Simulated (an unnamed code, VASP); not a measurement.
# ZnInGaO4 (amorphous InGaZnO4 at 5.90 g/cm^3): VASP beside the unnamed code, part 3 of 3

Aim: how closely do two programs agree when they are given the same cell, functional and k mesh? Of the first pair: The cell is taken from a series of runs on this material, whose earlier steps may have relaxed, scaled, displaced or heated it; both programs get it as it stands.

VASP 6.6.1 and the unnamed code.

So far. Step 2 (VASP: single point, PBE, pair 1): The run ends at a pressure of 1.49 GPa, with forces up to 0.093 eV/Å. Step 6 (VASP: single point, PBE, start cell, pair 2): The run ends at a pressure of 1.09 GPa, with forces up to 0.30 eV/Å.

## 9. VASP: single point, PBE, relaxed atoms in a fixed cell, pair 3

Level of this step: PBE; plane waves and PAW (In_d, Ga_d, Zn, O) (VASP).

The same cell, functional, mesh and smearing now go to VASP, with its own data sets.

INCAR reads:

```
SYSTEM = ZnInGaO4
PREC = Accurate
ENCUT = 520
EDIFF = 1E-06
NELM = 120
ISMEAR = -1
SIGMA = 0.025
LREAL = Auto
ALGO = Normal
GGA = PE
NBANDS = 432
LORBIT = 11
LWAVE = .FALSE.
LCHARG = .FALSE.
ISIF = 2
LASPH = .TRUE.
GGA_COMPAT = .FALSE.
EFERMI = MIDGAP
NCORE = 2
```

POSCAR reads:

```
ZnInGaO4
1.0
   10.1968100000      0.0000000000      0.0000000000
    0.0000000000     10.1968100000      0.0000000000
    0.0000000000      0.0000000000     10.1968100000
In Ga Zn O
12 12 12 48
Direct
    0.2118600000      0.8967200000      0.2111500000
    0.6607600000      0.3956100000      0.3668400000
    0.3715400000      0.6743800000      0.9886700000
    0.1293200000      0.5478600000      0.2268700000
    0.7384400000      0.9004500000      0.9662400000
    0.8961400000      0.3311100000      0.8396800000
    0.3539200000      0.3174700000      0.4836200000
    0.4327400000      0.1219700000      0.9547000000
    0.7549600000      0.6215900000      0.6890600000
    0.7192400000      0.1644700000      0.1749400000
    0.4132900000      0.7018300000      0.4513000000
    0.5360500000      0.8706500000      0.7032200000
    0.0896700000      0.5552900000      0.8362600000
    0.6092000000      0.4019700000      0.9316400000
    0.7586700000      0.8552200000      0.4917800000
    0.2515700000      0.8559700000      0.8015300000
    0.4179600000      0.4242500000      0.1799800000
    0.9267700000      0.3472000000      0.4608300000
    0.8977600000      0.8300100000      0.1989900000
    0.5106900000      0.9288400000      0.1920400000
    0.5384400000      0.0705700000      0.4598400000
    0.0652700000      0.8386100000      0.5395200000
    0.6233200000      0.6363000000      0.1858100000
    0.2716400000      0.0314700000      0.5369000000
    0.6266700000      0.2832800000      0.6828600000
    0.8581700000      0.0465300000      0.6774400000
    0.2763300000      0.1816500000      0.2212400000
    0.8664500000      0.6156100000      0.3931100000
    0.1488800000      0.5442400000      0.5551300000
    0.0088900000      0.0837700000      0.0156400000
    0.4134400000      0.5305400000      0.7364300000
    0.1954900000      0.3554700000      0.9709100000
    0.0087800000      0.8168100000      0.9133100000
    0.8655900000      0.5381500000      0.0447800000
    0.1246800000      0.2425800000      0.6899900000
    0.0114700000      0.0913600000      0.3706000000
    0.7678100000      0.3373800000      0.0038300000
    0.7770300000      0.5409000000      0.2152100000
    0.1036400000      0.0919800000      0.1841800000
    0.5609200000      0.2598500000      0.5075200000
    0.8114400000      0.2307900000      0.6900900000
    0.8296000000      0.2560300000      0.3282700000
    0.9165900000      0.9662800000      0.5076200000
    0.6148800000      0.0502400000      0.0334700000
    0.2068300000      0.8293300000      0.9881400000
    0.0587300000      0.7545600000      0.2389200000
    0.1600400000      0.9451100000      0.6674600000
    0.0466300000      0.2254500000      0.5080100000
    0.0706700000      0.2286500000      0.8877200000
    0.9142200000      0.9861500000      0.8654400000
    0.3926600000      0.8152300000      0.2817200000
    0.3574800000      0.5118700000      0.5560700000
    0.3117500000      0.5815800000      0.1554500000
    0.5769600000      0.7848200000      0.0882300000
    0.3957900000      0.7253900000      0.7862000000
    0.3413000000      0.2849700000      0.0601800000
    0.8940300000      0.7249800000      0.5608700000
    0.6225700000      0.0181700000      0.3070700000
    0.6131100000      0.7271200000      0.5498900000
    0.6992300000      0.7953000000      0.7992600000
    0.6086000000      0.4865600000      0.7604600000
    0.8723900000      0.7472700000      0.0345600000
    0.2746100000      0.3734500000      0.2993900000
    0.5235600000      0.5558500000      0.3206700000
    0.0573000000      0.4910200000      0.0330200000
    0.7716700000      0.7799400000      0.3208300000
    0.3959200000      0.9790200000      0.8180300000
    0.7902600000      0.4655700000      0.5140200000
    0.1950800000      0.7107100000      0.4916400000
    0.2945800000      0.1914100000      0.6362600000
    0.4241000000      0.9245400000      0.5352300000
    0.8858000000      0.5396500000      0.8417400000
    0.0763700000      0.4344300000      0.6920000000
    0.5602600000      0.3023500000      0.2155400000
    0.6699600000      0.9986800000      0.5863000000
    0.0978600000      0.7245600000      0.7749500000
    0.5335100000      0.5246500000      0.0437900000
    0.2731100000      0.5087800000      0.8729000000
    0.1532000000      0.9594800000      0.4096500000
    0.8605100000      0.0006900000      0.1356700000
    0.5265300000      0.2651800000      0.8455900000
    0.0241000000      0.4961200000      0.3927300000
    0.3653300000      0.0206500000      0.1259200000
    0.3655100000      0.1271200000      0.3916500000
```

KPOINTS reads:

```
Automatic mesh
0
Gamma
1 1 1
0 0 0
```

Potentials, in the order of the species: In_d, Ga_d, Zn and O (PBE family, release 64).

Command:

```console
> mpirun -np 8 vasp_gam
```

The program printed:

```text
[... set-up lines as in an earlier step ...]
 entering main loop
       N       E                     dE             d eps       ncg     rms          rms(c)
DAV:   1     0.186858617945E+05    0.18686E+05   -0.30041E+05   864   0.310E+03
DAV:   2     0.482137002252E+04   -0.13864E+05   -0.13183E+05   864   0.951E+02
DAV:   3     0.374986452250E+03   -0.44464E+04   -0.42069E+04  1016   0.396E+02
DAV:   4    -0.433119242153E+03   -0.80811E+03   -0.78066E+03  1008   0.174E+02
[...]
DAV:  20    -0.437977083079E+03   -0.37231E-05   -0.62408E-05  1224   0.482E-02    0.141E-02
DAV:  21    -0.437977083789E+03   -0.71095E-06   -0.18921E-05  1144   0.157E-02    0.737E-03
DAV:  22    -0.437977083713E+03    0.76907E-07   -0.50877E-06   760   0.149E-02
   1 F= -.43797708E+03 E0= -.43797708E+03  d E =-.123937E-05
```

OUTCAR, selected parts (step 9):

```text
  FREE ENERGIE OF THE ION-ELECTRON SYSTEM (eV)
  ---------------------------------------------------
  free  energy   TOTEN  =      -437.9770837126 eV

  energy  without entropy=     -437.9770824732  energy(sigma->0) =     -437.97708309

[... 1 part as in an earlier step ...]

[... 1 further part left out ...]
[key lines of the parts left out:]
E-fermi :   3.6358
```

The run ends at a pressure of 1.67 GPa, with forces up to 0.099 eV/Å.

## 10. Comparison

Compared:

```tsv
quantity	unnamed code	VASP	difference
gap on the k mesh (eV)	0.730	0.707	+0.024
```

Forces on 7 of the 84 atoms, those with the largest forces and the largest differences (eV/Å; atoms numbered as in POSCAR):

```tsv
atom	unnamed code x, y, z	VASP x, y, z
O38	0.001, 0.004, 0.012	0.006, -0.028, 0.065
O40	0.009, 0.006, -0.015	0.006, 0.025, -0.067
O52	-0.004, 0.011, -0.010	-0.003, 0.017, -0.070
O68	-0.004, -0.006, -0.003	-0.037, 0.016, 0.055
O69	-0.001, 0.001, 0.001	0.049, 0.073, -0.045
O70	-0.004, -0.005, -0.001	0.087, -0.025, 0.026
O76	0.004, 0.004, 0.002	0.036, -0.016, -0.082
```

The forces differ by 24 meV/Å r.m.s., where the r.m.s. force is 0.006 eV/Å in the unnamed code and 0.025 eV/Å in VASP: the atoms lie near their places of rest in the unnamed code, so a percentage would say little (all taken over all components). A gap on the mesh is an upper bound, since the band edges may lie between its points.

## 11. Outcome

| Item | Value |
| --- | --- |
| r.m.s. force difference (single point, PBE, pair 1) | 24 meV/Å |
| r.m.s. force difference (single point, PBE, start cell, pair 2) | 23 meV/Å |
| r.m.s. force difference (single point, PBE, relaxed atoms in a fixed cell, pair 3) | 24 meV/Å |

What this shows: The r.m.s. force difference is 24 meV/Å (single point, PBE, relaxed atoms in a fixed cell, pair 3), beyond the 12 meV/Å picked in this series as the mark of a large difference. What causes the difference of the single point, PBE, pair 1 pair stays open here. What causes the difference of the single point, PBE, start cell, pair 2 pair stays open here. What causes the difference of the single point, PBE, relaxed atoms in a fixed cell, pair 3 pair stays open here. Pairs 1 and 3 hold one cell, so they aren't independent. Such differences can come from data sets, numerical settings and the points named under the comparisons, not from the functional's error against experiment.

[Lines on the potential files, build, host, timing and source positions are cut from VASP's logs without a mark.]

[Logs are printed without paths, hosts, clocks, repeated set-up lines and the standing remarks that a program may print on its own settings, such as how far it seeks lower states.]

[Hosts, paths, dates, database ids (printed as entryN), source tags and the programs' standing remarks are cut or masked in the printed files.]

[VASP runs that did not converge can be left out without a line of their own.]
